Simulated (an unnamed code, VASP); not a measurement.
# Cross-check of CdSe between VASP and the unnamed code, part 2 of 2

Wanted: the spread between two codes on one cell, functional and k mesh. Of the first pair: The structure shown is the start of the unnamed-code relaxation below; VASP solves that cell, so the two are compared at the walk's first step.

VASP 6.6.1 and the unnamed code.

So far: Starting point; the unnamed code: relaxation, r2SCAN; VASP: single point, r2SCAN, start cell, pair 1.

### Step 3. VASP: single point, r2SCAN, start cell, pair 1 (continued)

Level of this step: VASP Kohn-Sham DFT of a periodic cell, r2SCAN, VASP PAW PBE potentials, recommended; plane waves and PAW (Cd, Se) (VASP).

Numbers of over 12 decimals in the logs are rounded to 6 here.

OUTCAR, selected parts (step 3):

```text
 ion  position               nearest neighbor table
   1  0.333  0.667  0.000-   4 2.59   4 2.59   4 2.59   3 2.78
   2  0.667  0.333  0.500-   3 2.59   3 2.59   3 2.59   4 2.78
   3  0.333  0.667  0.377-   2 2.59   2 2.59   2 2.59   1 2.78
   4  0.667  0.333  0.877-   1 2.59   1 2.59   1 2.59   2 2.78

----------------------------------------------------------------------------------------

  volume of cell :     112.8523

  direct lattice vectors                    reciprocal lattice vectors
     4.200000000  0.000000000  0.000000000     0.238095238  0.137464350  0.000000000
    -2.100000000  3.637306696  0.000000000     0.000000000  0.274928700  0.000000000
     0.000000000  0.000000000  7.387223235     0.000000000  0.000000000  0.135368862

 Following reciprocal coordinates:
            Coordinates               Weight
  0.000000  0.000000  0.000000      1.000000
  0.166667  0.000000  0.000000      6.000000
  0.333333  0.000000  0.000000      6.000000
  0.500000  0.000000  0.000000      3.000000
  0.166667  0.166667  0.000000      6.000000
  0.333333  0.166667  0.000000     12.000000
  0.333333  0.333333  0.000000      2.000000
  0.000000  0.000000  0.250000      2.000000
  0.166667  0.000000  0.250000     12.000000
  0.333333  0.000000  0.250000     12.000000
  0.500000  0.000000  0.250000      6.000000
  0.166667  0.166667  0.250000     12.000000
  0.333333  0.166667  0.250000     24.000000
  0.333333  0.333333  0.250000      4.000000
  0.000000  0.000000  0.500000      1.000000
  0.166667  0.000000  0.500000      6.000000
  0.333333  0.000000  0.500000      6.000000
  0.500000  0.000000  0.500000      3.000000
  0.166667  0.166667  0.500000      6.000000
  0.333333  0.166667  0.500000     12.000000
[...]
k-point    14 :       0.3333    0.3333    0.2500
  band No.  band energies     occupation
      1     -11.9196      2.00000
      2     -11.9196      2.00000
      3      -7.4554      2.00000
      4      -7.3465      2.00000
      5      -7.3061      2.00000
      6      -7.3060      2.00000
      7      -7.1776      2.00000
      8      -7.1704      2.00000
      9      -7.1704      2.00000
     10      -7.1582      2.00000
     11      -6.6754      2.00000
     12      -6.6754      2.00000
     13      -3.3651      2.00000
     14      -3.3651      2.00000
     15      -2.2649      2.00000
     16      -1.4759      2.00000
     17      -0.9205      2.00000
     18      -0.9205      2.00000
     19       5.1118      0.00000
     20       5.1118      0.00000
     21       5.4860      0.00000
     22       7.7151      0.00000
     23       7.8246      0.00000
     24       7.8246      0.00000
     25       9.9885      0.00000
     26       9.9885      0.00000

 k-point    15 :       0.0000    0.0000    0.5000
  band No.  band energies     occupation
      1     -12.2493      2.00000
      2     -12.2493      2.00000
      3      -7.5471      2.00000
      4      -7.5471      2.00000
      5      -7.5471      2.00000
      6      -7.5471      2.00000
      7      -7.2927      2.00000
      8      -7.2927      2.00000
      9      -7.1420      2.00000
     10      -7.1420      2.00000
     11      -7.1420      2.00000
     12      -7.1420      2.00000
     13      -2.1082      2.00000
     14      -2.1082      2.00000
     15       0.4113      2.00000
     16       0.4113      2.00000
     17       0.4113      2.00000
     18       0.4113      2.00000
     19       3.5720      0.00000
     20       3.5720      0.00000
     21       6.6750      0.00000
     22       6.6750      0.00000
     23       7.7026      0.00000
     24       7.7026      0.00000
     25       7.7026      0.00000
     26       7.7026      0.00000

 k-point    16 :       0.1667    0.0000    0.5000
  band No.  band energies     occupation
      1     -12.1757      2.00000
      2     -12.1757      2.00000
      3      -7.5040      2.00000
      4      -7.5040      2.00000
      5      -7.4906      2.00000
      6      -7.4906      2.00000
      7      -7.2748      2.00000
      8      -7.2748      2.00000
      9      -7.1399      2.00000
     10      -7.1399      2.00000
     11      -7.1196      2.00000
     12      -7.1196      2.00000
     13      -2.1736      2.00000
     14      -2.1736      2.00000
     15      -0.5022      2.00000
     16      -0.5022      2.00000
     17       0.1145      2.00000
     18       0.1145      2.00000
     19       4.3790      0.00000
     20       4.3790      0.00000
     21       6.2007      0.00000
     22       6.2007      0.00000
     23       7.6995      0.00000
     24       7.6995      0.00000
     25       8.2641      0.00000
     26       8.2641      0.00000

------------------------ aborting loop because EDIFF is reached ----------------------------------------

  FORCE on cell =-STRESS in cart. coord.  units (eV):
  Direction    XX          YY          ZZ          XY          YZ          ZX
  --------------------------------------------------------------------------------------
  augment    66.97004    66.97015    67.10196     0.00009    -0.00000    -0.00000
  -------------------------------------------------------------------------------------
  Total        3.0552217      3.0552217     -1.6790755      0.0000000      0.0000000      0.0000000
  in kB       43.3753381     43.3753381    -23.8380307      0.0000000      0.0000000      0.0000000
  external PRESSURE =      20.9708818 kB  Pullay stress =       0.0000000 kB

 VOLUME and BASIS-vectors are now :
 -----------------------------------------------------------------------------
  energy-cutoff  :      520.00
  volume of cell :      112.85
      direct lattice vectors                 reciprocal lattice vectors
     4.200000000  0.000000000  0.000000000     0.238095238  0.137464350  0.000000000
    -2.100000000  3.637306696  0.000000000     0.000000000  0.274928700  0.000000000
     0.000000000  0.000000000  7.387223235     0.000000000  0.000000000  0.135368862

 POSITION                                       TOTAL-FORCE (eV/Angst)
 -----------------------------------------------------------------------------------
     -0.00000      2.42487      0.00000         0.000000     -0.000000      0.498210
      2.10000      1.21244      3.69361        -0.000000      0.000000      0.498210
     -0.00000      2.42487      2.78498        -0.000000     -0.000000     -0.498210
      2.10000      1.21244      6.47859        -0.000000     -0.000000     -0.498210
 -----------------------------------------------------------------------------------
    total drift:                               -0.000000      0.000000      0.000023

  FREE ENERGIE OF THE ION-ELECTRON SYSTEM (eV)
  ---------------------------------------------------
  free  energy   TOTEN  =       -71.6866222286 eV

  energy  without entropy=      -71.6866222286  energy(sigma->0) =      -71.68662223

[... 5 further parts left out ...]
```

The run ends at a pressure of 2.10 GPa, with forces up to 0.50 eV/Å.

### Step 4. Differences

Known differences besides the potentials themselves: VASP keeps PBE cores, the unnamed code makes them for the functional; fixed occupations in the unnamed code, narrow Gaussian smearing in VASP; the data sets hold 72 valence electrons in the unnamed code (on its default PAW (the set named soft_2) files) and 36 in VASP; the cutoff is 500 eV in the unnamed code and 520 eV in VASP. Total energies have different zeros and are not compared.

Forces (eV/Å; atoms numbered as in POSCAR):

| atom | unnamed code x, y, z | VASP x, y, z |
| --- | --- | --- |
| Cd1 | 0.000, 0.000, 0.481 | 0.000, 0.000, 0.498 |
| Cd2 | 0.000, 0.000, 0.481 | 0.000, 0.000, 0.498 |
| Se3 | 0.000, 0.000, -0.481 | 0.000, 0.000, -0.498 |
| Se4 | 0.000, 0.000, -0.481 | 0.000, 0.000, -0.498 |

The forces differ by 10 meV/Å r.m.s., which is 3.5 % of the r.m.s. force of 0.288 eV/Å (both taken over all components).

### Step 5. The unnamed code: relaxation, r2SCAN

This run makes the geometry at which the two programs are then compared. The cell compared in this pair holds 111.25 Å³, against 112.85 Å³ for the pair before.

The structure compared here is the end of the unnamed-code relaxation.

This is the run of step 2 again, met here at its other cell.

### Step 6. VASP: single point, r2SCAN, cell relaxed in part, pair 2

The same cell, functional and mesh now go to VASP, with its own data sets.

Input file INCAR:

```
SYSTEM = CdSe
PREC = Accurate
ENCUT = 520
EDIFF = 1E-6
ISMEAR = 0
SIGMA = 0.01
LREAL = .FALSE.
LASPH = .TRUE.
NELM = 80
ALGO = Normal
ISIF = 2
LWAVE = .FALSE.
LCHARG = .FALSE.
METAGGA = R2SCAN
LMIXTAU = .TRUE.
NBANDS = 26
```

Input file POSCAR:

```
CdSe
1.0
    4.2000000000      0.0000000000      0.0000000000
   -2.1000000000      3.6373066959      0.0000000000
    0.0000000000      0.0000000000      7.2825035036
Cd Se
2 2
Direct
    0.3333333333      0.6666666667      0.0073290202
    0.6666666667      0.3333333333      0.5073290202
    0.3333333333      0.6666666667      0.3696709798
    0.6666666667      0.3333333333      0.8696709798
```

Input file KPOINTS:

```
Automatic mesh
0
G
  6 6 4
  0 0 0
```

Potentials, in the order of the species: Cd and Se (PBE family, release 64).

Run with:

```console
$ mpirun -np 1 vasp_std > vasp.out
```

What it wrote:

```text
[banner, memory and clock lines left out]
POSCAR found type information on POSCAR CdSe
[...]
[... a notice as in an earlier step ...]

 LDA part: xc-table for (None), standard interpolation
 POSCAR, INCAR and KPOINTS ok, starting setup
[...]
entering main loop
N       E                     dE             d eps       ncg     rms          rms(c)
DAV:   1     0.177268737892E+03    0.17727E+03   -0.17468E+04  1092   0.128E+03
DAV:   2    -0.683259689875E+02   -0.24559E+03   -0.23682E+03  1200   0.314E+02
DAV:   3    -0.814009412411E+02   -0.13075E+02   -0.13005E+02  1278   0.735E+01
DAV:   4    -0.814996402330E+02   -0.98699E-01   -0.98638E-01  1230   0.619E+00
[...]
DAV:  22    -0.717585802449E+02   -0.51569E-04   -0.18389E-04  1112   0.815E-02    0.205E-02
DAV:  23    -0.717585879964E+02   -0.77516E-05   -0.20977E-05  1176   0.352E-02    0.196E-02
DAV:  24    -0.717585884996E+02   -0.50321E-06   -0.12967E-06   780   0.102E-02
   1 F= -.71758588E+02 E0= -.71758588E+02  d E =-.198982E-13
```

From OUTCAR (step 6):

```text
 POSITION                                       TOTAL-FORCE (eV/Angst)
 -----------------------------------------------------------------------------------
     -0.00000      2.42487      0.05337         0.000000     -0.000000      0.005899
      2.10000      1.21244      3.69463        -0.000000      0.000000      0.005899
     -0.00000      2.42487      2.69213         0.000000     -0.000000     -0.005899
      2.10000      1.21244      6.33338         0.000000     -0.000000     -0.005899
 -----------------------------------------------------------------------------------
    total drift:                               -0.000000      0.000000     -0.000260

  FREE ENERGIE OF THE ION-ELECTRON SYSTEM (eV)
  ---------------------------------------------------
  free  energy   TOTEN  =       -71.7585884996 eV

  energy  without entropy=      -71.7585884996  energy(sigma->0) =      -71.75858850
```

The run ends at a pressure of 2.16 GPa, with forces up to 0.0059 eV/Å.

### Step 7. Differences

What differs besides the data sets and the points named for the pairs above, as far as they apply: the data sets hold 72 valence electrons in the unnamed code (on its default PAW (the set named soft_2) files) and 36 in VASP; the unnamed code's pressure holds a Pulay correction, VASP's none. Total energies have different zeros and are not compared.

Both answers:

| quantity | unnamed code | VASP | difference |
| --- | --- | --- | --- |
| pressure (GPa) | 1.90 | 2.16 | -0.26 |
| gap on the k mesh (eV) | 1.008 | 0.995 | +0.013 |

The largest component of a force difference here is 5 meV/Å. A gap on the mesh is an upper bound, since the band edges may lie between its points.

### Step 8. Summary of results

```json
{
 "r.m.s. force difference (single point, r2SCAN, start cell, pair 1)": "3.5 % of the r.m.s. force",
 "difference in gap on the k mesh (single point, r2SCAN, cell relaxed in part, pair 2)": "0.013 eV"
}
```

The r.m.s. force difference is 3.5 % of the r.m.s. force (single point, r2SCAN, start cell, pair 1), beyond the 3 % picked in this series as the mark of a large difference. The data sets hold unlike numbers of valence electrons (72 in the unnamed code and 36 in VASP), so part of the differences may come from the potentials. How closely two codes agree says nothing of how well the functional describes the real material.

[Lines on the potential files, build, host, timing and source positions are cut from VASP's logs without a mark.]

[Logs are printed without paths, hosts, clocks, repeated set-up lines and the standing remarks that a program may print on its own settings, such as how far it seeks lower states.]

[Hosts, paths, dates, database ids (printed as entryN), source tags and the programs' standing remarks are cut or masked in the printed files.]

[VASP runs that did not converge can be left out without a line of their own.]
